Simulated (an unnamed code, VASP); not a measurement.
# TiS2 (1T-TiS2, 1 layer) in two plane-wave programs, part 2 of 3

One calculation is typed for both programs; each brings its own data sets. How far apart do they land? The structure shown is the start of the unnamed-code relaxation below; VASP solves that cell, so the two are compared at the walk's first step.

VASP 6.6.1 and the unnamed code.

So far: Starting point; the unnamed code: relaxation, PBE.

### 3. VASP: single point, PBE, start cell

Level of this step: PBE, no spin polarisation; plane waves and PAW (S, Ti_sv) (VASP).

The same cell, functional, mesh and smearing now go to VASP, with its own data sets.

Lines of VASP's logs that name or quote its potential files are left out.

File INCAR:

```
SYSTEM = TiS2
PREC = Accurate
ENCUT = 400
EDIFF = 1E-06
NELM = 120
ISMEAR = -1
SIGMA = 0.05
LREAL = .FALSE.
ALGO = Normal
GGA = PE
NBANDS = 18
LASPH = .TRUE.
LORBIT = 11
LWAVE = .FALSE.
LCHARG = .FALSE.
ISIF = 2
LDIPOL = .TRUE.
IDIPOL = 3
DIPOL = 0.5 0.5 0.5
LVHAR = .TRUE.
GGA_COMPAT = .FALSE.
NELMDL = -8
KPAR = 2
```

File POSCAR:

```
TiS2
1.0
    3.4100000000      0.0000000000      0.0000000000
   -1.7050000000      2.9531470000      0.0000000000
    0.0000000000      0.0000000000     20.1138830000
S Ti
2 1
Direct
    0.6666666102      0.3333332205      0.4225936882
    0.3333332205      0.6666664409      0.5774063118
    0.0000000000      0.0000000000      0.4999999751
```

File KPOINTS:

```
Automatic mesh
0
Gamma
12 12 1
0 0 0
```

Potentials, in the order of the species: S and Ti_sv (PBE family, release 64).

Command:

```bash
$ mpirun -np 2 vasp_std
```

Numbers of over 12 decimals in the logs are rounded to 6 here.

Log:

```text
[banner, memory and clock lines left out]
running    2 mpi-ranks, on    1 nodes
 distrk:  each k-point on    1 cores,    2 groups
 distr:  one band on    1 cores,    1 groups

 POSCAR found type information on POSCAR S Ti
 POSCAR found :  2 types and       3 ions
 LDA part: xc-table for (Slater+PW92), standard interpolation
 POSCAR, INCAR and KPOINTS ok, starting setup
 FFT: planning ... GRIDC
 FFT: planning ... GRID_SOFT
 FFT: planning ... GRID
 WAVECAR not read
 entering main loop
       N       E                     dE             d eps       ncg     rms          rms(c)
DAV:   1     0.153663124306E+03    0.15366E+03   -0.10329E+04   836   0.894E+02
DAV:   2    -0.229293471246E+00   -0.15389E+03   -0.15098E+03   856   0.243E+02
DAV:   3    -0.227574951076E+02   -0.22528E+02   -0.22181E+02  1128   0.829E+01
DAV:   4    -0.238664492975E+02   -0.11090E+01   -0.11075E+01   940   0.171E+01
DAV:   5    -0.239389444688E+02   -0.72495E-01   -0.72481E-01  1060   0.356E+00
DAV:   6    -0.239405321387E+02   -0.15877E-02   -0.15876E-02  1008   0.500E-01
DAV:   7    -0.239405604823E+02   -0.28344E-04   -0.28343E-04  1036   0.719E-02
DAV:   8    -0.239405608704E+02   -0.38806E-06   -0.38805E-06  1016   0.878E-03    0.136E+01
DAV:   9    -0.215218443341E+02    0.24187E+01   -0.39678E+01   832   0.468E+01    0.137E+01
DAV:  10    -0.203329875788E+02    0.11889E+01   -0.30844E+01   870   0.378E+01    0.647E+00
DAV:  11    -0.198248268776E+02    0.50816E+00   -0.49211E+00   738   0.172E+01    0.299E+00
DAV:  12    -0.197970703596E+02    0.27757E-01   -0.18569E-01   770   0.321E+00    0.192E+00
DAV:  13    -0.197503964889E+02    0.46674E-01   -0.25555E-01   842   0.346E+00    0.642E-01
DAV:  14    -0.197564065391E+02   -0.60101E-02   -0.42948E-02   792   0.156E+00    0.696E-01
[...]
DAV:  21    -0.197491111098E+02   -0.88860E-04   -0.68420E-05   858   0.532E-02    0.124E-02
DAV:  22    -0.197491320222E+02   -0.20912E-04   -0.80567E-06   828   0.219E-02    0.254E-03
DAV:  23    -0.197491412472E+02   -0.92250E-05   -0.16909E-06   720   0.617E-03    0.416E-03
DAV:  24    -0.197491479803E+02   -0.67331E-05   -0.39146E-07   568   0.377E-03    0.145E-03
DAV:  25    -0.197491552846E+02   -0.73043E-05   -0.47887E-07   604   0.375E-03    0.125E-03
DAV:  26    -0.197491598660E+02   -0.45814E-05   -0.48969E-07   560   0.431E-03    0.916E-04
DAV:  27    -0.197491633332E+02   -0.34673E-05   -0.23050E-07   588   0.293E-03    0.378E-04
DAV:  28    -0.197491638983E+02   -0.56508E-06   -0.27908E-08   454   0.731E-04
   1 F= -.19749164E+02 E0= -.19746087E+02  d E =-.615291E-02
```

From OUTCAR (step 3):

```text
ion  position               nearest neighbor table
   1  0.667  0.333  0.423-   3 2.51   3 2.51   3 2.51
   2  0.333  0.667  0.577-   3 2.51   3 2.51   3 2.51
   3  0.000  0.000  0.500-   1 2.51   1 2.51   2 2.51   1 2.51   2 2.51   2 2.51

  LATTYP: Found a hexagonal cell.
 ALAT       =     3.4100000000
 C/A-ratio  =     5.8984994135

 Subroutine GETGRP returns: Found 12 space group operations
 (whereof 12 operations were pure point group operations)

The static configuration has the point symmetry D_3d.

 Found     19 irreducible k-points:

   k-points           NKPTS =     19   k-points in BZ     NKDIM =     19   number of bands    NBANDS=     18

   dimension x,y,z NGX =    24 NGY =   24 NGZ =  140
   dimension x,y,z NGXF=    48 NGYF=   48 NGZF=  280

   ENCUT  =  400.0 eV  29.40 Ry    5.42 a.u.   5.56  5.56 32.80*2*pi/ulx,y,z

   NELECT =      24.0000    total number of electrons

 k-points in reciprocal lattice and weights: Automatic mesh
   0.00000000  0.00000000  0.00000000       0.007
   0.08333333 -0.00000000  0.00000000       0.042
   0.16666667  0.00000000  0.00000000       0.042
   0.25000000 -0.00000000  0.00000000       0.042
   0.33333333  0.00000000  0.00000000       0.042
   0.41666667 -0.00000000  0.00000000       0.042
   0.50000000 -0.00000000  0.00000000       0.021
   0.08333333  0.08333333  0.00000000       0.042
   0.16666667  0.08333333  0.00000000       0.083
[...]
0.33333333  0.25000000  0.00000000       0.083
   0.33333333  0.33333333  0.00000000       0.014

 dipolmoment           0.000000      0.000000      0.000004 electrons x Angstroem

 average (electrostatic) potential at core
       1 -93.7234       2 -93.7233       3 -84.5663

 E-fermi :  -2.7103

 k-point     1 :       0.0000    0.0000    0.0000
  band No.  band energies     occupation
    ...
      6     -14.9308      2.00000
      7      -7.0419      2.00000
      8      -4.7617      2.00000
      9      -4.7617      2.00000
     10      -4.2333      2.00000
     11      -2.4310      0.00748
     12      -2.4310      0.00748
     13      -2.0732      0.00001
     14      -2.0732      0.00001
     15      -1.8479      0.00000
    ...

 k-point     2 :       0.0833   -0.0000    0.0000
  band No.  band energies     occupation
    ...
      8      -5.1025      2.00000
      9      -4.7431      2.00000
     10      -3.9805      2.00000
     11      -3.1155      1.99940
     12      -2.7939      1.68369
     13      -2.0056      0.00000
     14      -1.7387      0.00000
     15      -1.6080      0.00000
     16       0.2755      0.00000
     17       0.4724      0.00000
    ...

 k-point     3 :       0.1667    0.0000    0.0000
  band No.  band energies     occupation
    ...
      8      -5.6041      2.00000
      9      -4.7089      2.00000
     10      -4.2159      2.00000
     11      -3.7764      2.00000
     12      -3.2277      1.99994
     13      -2.1213      0.00002
     14      -1.3915      0.00000
     15      -1.3160      0.00000
     16      -0.0590      0.00000
     17       0.3980      0.00000
    ...

  Total       -1.8762739     -1.8762743     -4.6433297      0.0000000     -0.0000000      0.0000000
  in kB      -14.8412831    -14.8412868    -36.7286308      0.0000000     -0.0000000      0.0000000
  external PRESSURE =     -22.1370669 kB  Pullay stress =       0.0000000 kB

  energy-cutoff  :      400.00
  volume of cell :      202.55
      direct lattice vectors                 reciprocal lattice vectors
     3.410000000  0.000000000  0.000000000     0.293255132  0.169310908  0.000000000
    -1.705000000  2.953147000  0.000000000     0.000000000  0.338621816  0.000000000
     0.000000000  0.000000000 20.113883000     0.000000000  0.000000000  0.049716904

 POSITION                                       TOTAL-FORCE (eV/Angst)
 -----------------------------------------------------------------------------------
      1.70500      0.98438      8.50000        -0.000000     -0.000000      1.463108
      0.00000      1.96876     11.61388         0.000000      0.000000     -1.463108
      0.00000      0.00000     10.05694        -0.000000      0.000000     -0.000000
 -----------------------------------------------------------------------------------
    total drift:                                0.000000      0.000512      0.001343

  FREE ENERGIE OF THE ION-ELECTRON SYSTEM (eV)
  ---------------------------------------------------
  free  energy   TOTEN  =       -19.7491638983 eV

  energy  without entropy=      -19.7430109903  energy(sigma->0) =      -19.74608744

 vacuum level on the upper side and lower side of the slab         3.197         3.197

 total charge
# of ion       s       p       d       tot
------------------------------------------
    1        1.360   2.321   0.000   3.681
    2        1.360   2.321   0.000   3.681
    3        2.172   6.156   1.730  10.058
--------------------------------------------------
tot          4.892  10.798   1.730  17.420

[... 3 further parts left out ...]
```

This run has no spin polarisation, so a moment on Ti, if there is one, isn't seen.

### 4. Differences

Known differences besides the potentials themselves: the cutoff is 420 eV in the unnamed code and 400 eV in VASP. Total energies have different zeros and are not compared.

Forces (eV/Å; atoms numbered as in POSCAR):

```
atom       unnamed x, y, z          VASP x, y, z
  S1   0.000, 0.000, 1.477   0.000, 0.000, 1.463
  S2  0.000, 0.000, -1.477  0.000, 0.000, -1.463
 Ti3   0.000, 0.000, 0.000   0.000, 0.000, 0.000
```

The forces differ by 6.4 meV/Å r.m.s., which is 0.9 % of the r.m.s. force of 0.690 eV/Å (both taken over all components). Where the cell holds vacuum, a pressure given here is an average over it and none of the material.

### 5. The unnamed code: relaxation, PBE with D3(BJ)

The two programs are compared at the cell with which this relaxation starts, whose forces are those of its first step. This pair takes another cell of the material, with 6 atoms against 3 for the pair before.

The structure compared here is the start of the unnamed-code relaxation; VASP solves that cell, so the two are compared at the walk's first step.

File input.yaml:

```yaml
crystal:
  lattice:
    - [3.41, 0.0, 0.0]
    - [-1.705, 2.9531466269, 0.0]
    - [0.0, 0.0, 26.5277657845]
  atoms:
    - { symbol: S, position: [0.6666666667, 0.3333333333, 0.320418993] }
    - { symbol: Ti, position: [0.0, 0.0, 0.379110006] }
    - { symbol: S, position: [0.3333333333, 0.6666666667, 0.437801019] }
    - { symbol: S, position: [0.6666666667, 0.3333333333, 0.562198981] }
    - { symbol: Ti, position: [0.0, 0.0, 0.620889994] }
    - { symbol: S, position: [0.3333333333, 0.6666666667, 0.679581007] }
kpoints:
  mp_grid: { grid: [12, 12, 1] }
hamiltonian:
  xc: pbe
  dispersion: d3bj
scf:
  occupations: { method: fermi_dirac, width: 0.05 }
  convergence: { dr2_threshold: 1.0e-08 }
efield:
  axis: 3
  dipole_correction: true
  ramp_position: 0.97
  ramp_width: 0.04
relax:
  f_tol: 0.01
  cell: { fix: [c, alpha, beta] }
output:
  write_potential: true
  write_density: true
  volumetric_format: npy
```

Command:

```bash
$ dft run input.yaml --threads 4 --pin off --max-ram 8192MiB --backend cpu --events-out ev --progress --plain --runs-dir out
```

Log:

```text
[...]
Crystal: 6 atoms, lattice volume = 267.141 Å³
Basis set: ecut = 420 eV, 5225 PW (Γ), exchange–correlation on 48×48×360 points (8 copies of the dense FFT grid, shifted against one another)
[...]
- [-1.681609, 2.912632, 0]
    - [0, 0, 26.5277657845]
  atoms:
    - { symbol: S, position: [0.666667, 0.333333, 0.340797] }
    - { symbol: Ti, position: [0, 0, 0.394974] }
    - { symbol: S, position: [0.333333, 0.666667, 0.448739] }
    - { symbol: S, position: [0.666667, 0.333333, 0.551261] }
    - { symbol: Ti, position: [0, 0, 0.605026] }
    - { symbol: S, position: [0.333333, 0.666667, 0.659203] }
[key lines of the parts left out:]
SCF converged after 5 iterations
Free energy (F): -8617.343680 eV
Fermi energy:    0.177051 eV
Dipole field:    D = -0.000001 V/Å  (p = -0.000001 e·Å, saw-weighted, corrected)
Work function:   Φ+ = 5.8227 eV   Φ− = 5.8227 eV
P = ⅓ Tr σ = -0.0038 GPa (-0.038 kbar)
```

It took 27 s on 4 threads of Arm Neoverse V2, shared host; peak memory 0.54 GiB.

### 6. VASP: single point, PBE with D3(BJ), start cell, pair 2

The same cell, functional, mesh and smearing now go to VASP, with its own data sets.

INCAR: that of step 3 with these lines changed.

```diff
@@ -10,3 +10,4 @@
 GGA = PE
-NBANDS = 18
+IVDW = 12
+NBANDS = 30
 LASPH = .TRUE.
```

File POSCAR:

```
TiS2
1.0
    3.4100000000      0.0000000000      0.0000000000
   -1.7050000000      2.9531470000      0.0000000000
    0.0000000000      0.0000000000     26.5277660000
S Ti
4 2
Direct
    0.6666666102      0.3333332205      0.3204189904
    0.3333332205      0.6666664409      0.4378010195
    0.6666666102      0.3333332205      0.5621989805
    0.3333332205      0.6666664409      0.6795810096
    0.0000000000      0.0000000000      0.3791099861
    0.0000000000      0.0000000000      0.6208899762
```

KPOINTS is that of step 3.

Command:

```bash
$ mpirun -np 2 vasp_std
```

Log:

```text
[banner, memory and clock lines left out]
running    2 mpi-ranks, on    1 nodes
[...]
LDA part: xc-table for (Slater+PW92), standard interpolation
 POSCAR, INCAR and KPOINTS ok, starting setup
[...]
entering main loop
       N       E                     dE             d eps       ncg     rms          rms(c)
DAV:   1     0.418051212062E+03    0.41805E+03   -0.20109E+04  1388   0.117E+03
DAV:   2     0.136254810617E+02   -0.40443E+03   -0.39137E+03  1440   0.343E+02
DAV:   3    -0.416346742842E+02   -0.55260E+02   -0.53839E+02  1772   0.117E+02
DAV:   4    -0.473549123251E+02   -0.57202E+01   -0.57134E+01  1788   0.324E+01
[...]
DAV:  29    -0.395050544272E+02   -0.24824E-05   -0.23516E-07   570   0.225E-03    0.632E-04
DAV:  30    -0.395050557521E+02   -0.13249E-05   -0.14744E-07   600   0.199E-03    0.603E-04
DAV:  31    -0.395050561694E+02   -0.41731E-06   -0.61189E-08   570   0.113E-03
   1 F= -.41307891E+02 E0= -.41302075E+02  d E =-.116317E-01
```

From OUTCAR (step 6):

```text
 Edisp (eV)   -1.80283

  Total      -5.60063    -5.60063   -10.46430     0.00000    -0.00000     0.00000
  in kB     -33.58981   -33.58982   -62.75966     0.00000    -0.00000     0.00000
  external pressure =      -43.31 kB  Pullay stress =        0.00 kB

 POSITION                                       TOTAL-FORCE (eV/Angst)
 -----------------------------------------------------------------------------------
      1.70500      0.98438      8.50000         0.000000     -0.000000      1.548963
      0.00000      1.96876     11.61388        -0.000000      0.000000     -1.479458
      1.70500      0.98438     14.91388         0.000000     -0.000000      1.479458
      0.00000      1.96876     18.02777        -0.000000      0.000000     -1.548963
      0.00000      0.00000     10.05694         0.000000      0.000000      0.063856
      0.00000      0.00000     16.47082        -0.000000      0.000000     -0.063856
 -----------------------------------------------------------------------------------
    total drift:                               -0.000000      0.001022      0.002681

  FREE ENERGIE OF THE ION-ELECTRON SYSTEM (eV)
  ---------------------------------------------------
  free  energy   TOTEN  =       -41.3078908320 eV

  energy  without entropy=      -41.2962591192  energy(sigma->0) =      -41.30207498

[... 3 further parts left out ...]
[key lines of the parts left out:]
E-fermi :  -1.0662
```

### 7. Side by side

Forces (eV/Å; atoms numbered as in POSCAR):

```
atom       unnamed x, y, z          VASP x, y, z
  S1   0.000, 0.000, 1.562   0.000, 0.000, 1.549
  S2  0.000, 0.000, -1.492  0.000, 0.000, -1.479
  S3   0.000, 0.000, 1.492   0.000, 0.000, 1.479
  S4  0.000, 0.000, -1.562  0.000, 0.000, -1.549
 Ti5   0.000, 0.000, 0.064   0.000, 0.000, 0.064
 Ti6  0.000, 0.000, -0.064  0.000, 0.000, -0.064
```

The forces differ by 6.1 meV/Å r.m.s., which is 0.9 % of the r.m.s. force of 0.714 eV/Å (both taken over all components). Where the cell holds vacuum, a pressure given here is an average over it and none of the material.

(Continued in part 3 of 3.)

[Lines on the potential files, build, host, timing and source positions are cut from VASP's logs without a mark.]

[Logs are printed without paths, hosts, clocks, repeated set-up lines and the standing remarks that a program may print on its own settings, such as how far it seeks lower states.]

[Hosts, paths, dates, database ids (printed as entryN), source tags and the programs' standing remarks are cut or masked in the printed files.]

[VASP runs that did not converge can be left out without a line of their own.]
